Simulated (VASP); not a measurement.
A convergence study with VASP on Ga (space group no. 64 when undisturbed): a few settings are varied, all else stays as given below, so the limit is that of these other settings. One atom is moved off its site, so that forces are finite.

```xyz
4
Lattice="2.2487 -3.8108 0.0000 2.2487 3.8108 0.0000 0.0000 0.0000 4.5073" Properties=species:S:1:pos:R:3 pbc="T T T"
Ga     2.2487     2.6302     4.1923
Ga     2.2487     1.1806     1.8886
Ga     2.2487    -1.1806     2.6188
Ga     2.2487    -2.6302     0.3651
```

These are PBEsol GGA, VASP's PBE PAW potentials (set 64) (plane waves; VASP) values and carry that method's errors. The last row used: 300 eV cut-off, 9×9×7 Γ-centred mesh, Gaussian smearing of 0.10 eV, potentials Ga_d.

```json
[
 {"setting": "NBANDS = 26", "E (eV/atom)": "?", "pressure (GPa)": "?", "largest force (eV/Å)": "?", "irreducible k-points": "160"},
 {"setting": "NBANDS = 27", "E (eV/atom)": "-3.3463", "pressure (GPa)": "-0.81", "largest force (eV/Å)": "0.290", "irreducible k-points": "160"},
 {"setting": "NBANDS = 28", "E (eV/atom)": "-3.3490", "pressure (GPa)": "-0.83", "largest force (eV/Å)": "0.301", "irreducible k-points": "160"},
 {"setting": "NBANDS = 29", "E (eV/atom)": "-3.3490", "pressure (GPa)": "-0.85", "largest force (eV/Å)": "0.301", "irreducible k-points": "160"},
 {"setting": "NBANDS = 30", "E (eV/atom)": "-3.3490", "pressure (GPa)": "-0.88", "largest force (eV/Å)": "0.301", "irreducible k-points": "160"},
 {"setting": "NBANDS = 32", "E (eV/atom)": "-3.3490", "pressure (GPa)": "-0.89", "largest force (eV/Å)": "0.300", "irreducible k-points": "160"},
 {"setting": "NBANDS = 36", "E (eV/atom)": "-3.3490", "pressure (GPa)": "-0.91", "largest force (eV/Å)": "0.300", "irreducible k-points": "160"},
 {"setting": "NBANDS = 42", "E (eV/atom)": "-3.3490", "pressure (GPa)": "-0.86", "largest force (eV/Å)": "0.300", "irreducible k-points": "160"},
 {"setting": "NBANDS = 58", "E (eV/atom)": "-3.3490", "pressure (GPa)": "-0.82", "largest force (eV/Å)": "0.301", "irreducible k-points": "160"}
]
```

Problem. What belongs in the gaps?

Solution. 
- NBANDS = 26, E (eV/atom): -3.3347
- NBANDS = 26, pressure (GPa): -0.72
- NBANDS = 26, largest force (eV/Å): 0.278

VASP warned of too few bands at NBANDS = 26; NBANDS = 27; NBANDS = 28.

Left out are rungs that failed or repeat a setting and relaxations that didn't move; long series are thinned to 24 rows.

The structure is a typed Ga crystal (space group no. 64). The cell was not relaxed at this level, it is distorted from the ideal structure. From NBANDS = 29 up, the energy stands still while the pressure wanders between -0.82 and -0.91 GPa without settling, so small pressure differences between these rows are numerical scatter.
